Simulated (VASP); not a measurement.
Elastic constants (GPa) of a crystal from PBE GGA, VASP's PBE PAW potentials (set 64) run with VASP:

```json
[
 {"": "xx", "xx": "124.8", "yy": "23.0", "zz": "1.2", "yz": "0.2", "xz": "0.0", "xy": "0.0"},
 {"": "yy", "xx": "23.0", "yy": "124.8", "zz": "1.2", "yz": "-0.2", "xz": "0.0", "xy": "0.0"},
 {"": "zz", "xx": "1.2", "yy": "1.2", "zz": "5.3", "yz": "0.0", "xz": "0.0", "xy": "0.0"},
 {"": "yz", "xx": "0.2", "yy": "-0.2", "zz": "0.0", "yz": "1.2", "xz": "0.0", "xy": "0.0"},
 {"": "xz", "xx": "0.0", "yy": "0.0", "zz": "0.0", "yz": "0.0", "xz": "1.2", "xy": "0.2"},
 {"": "xy", "xx": "0.0", "yy": "0.0", "zz": "0.0", "yz": "0.0", "xz": "0.2", "xy": "50.9"}
]
```

Tensors are in the Cartesian frame of the cell as typed. Without a dispersion term in the relaxation, distances and binding between the weakly bound layers, chains or molecules are unreliable, and so is what depends on them.

Q: Work out the Voigt, Reuss and Hill moduli, Young's modulus and Poisson's ratio.

A: All eigenvalues are positive (smallest 1.2 GPa), so the crystal is stable. K_V = (C11+C22+C33+2(C12+C13+C23))/9 = (254.9 + 2×25.4)/9 = 34.0 GPa; G_V = (254.9 − 25.4 + 3×53.3)/15 = 26.0 GPa. From the compliances, K_R = 5.1 GPa and G_R = 2.5 GPa. Hill: K = 19.5 GPa, G = 14.3 GPa, E = 9KG/(3K+G) = 34.4 GPa, ν = (3K−2G)/(2(3K+G)) = 0.206. K/G = 1.37, below Pugh's 1.75; universal anisotropy A^U = 51.78.

Q: With a density of 5.33 g/cm³, what are the mean sound speeds?

A: v_l = √((K+4G/3)/ρ) = 2.69 km/s and v_t = √(G/ρ) = 1.64 km/s. The crystal is HfS₂ (1T layered), trigonal.

The compound is HfS2 in the 1T layered structure. It was relaxed first, which changed the volume by +13 %.
